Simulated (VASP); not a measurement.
Given:

```
ZrS2
1.0
    1.84135    -3.20525     0.00000
    1.84135     3.20525     0.00000
    0.00000     0.00000     6.57936
Zr S
1 2
Cartesian
  0.00000   0.00000   0.00000
  1.84135   1.06842   1.45797
  1.84135  -1.06842   5.12139
```

These are PBE GGA, VASP's PBE PAW potentials (set 64) (plane waves; VASP) values and carry that method's errors. Settings: 480 eV cut-off, 8×8×4 Γ-centred mesh, Gaussian smearing of 0.050 eV, potentials Zr_sv S.

Without a dispersion term in the relaxation, distances and binding between the weakly bound layers, chains or molecules are unreliable, and so is what depends on them.

Give the force on each atom (eV/Å).

| atom | Fx | Fy | Fz |
|---|---|---|---|
| Zr1 | 0.000 | 0.000 | 0.000 |
| S2 | 0.000 | 0.014 | -0.135 |
| S3 | 0.000 | -0.014 | 0.135 |

Give the stress tensor in GPa (positive for a compressed cell).

```
-0.49   0.00   0.00
 0.00  -1.00   0.09
 0.00   0.09  -0.76
```
The pressure is its mean diagonal, -0.75 GPa.

The compound is ZrS2 in the 1T layered structure. This cell was strained or had an atom moved on purpose.
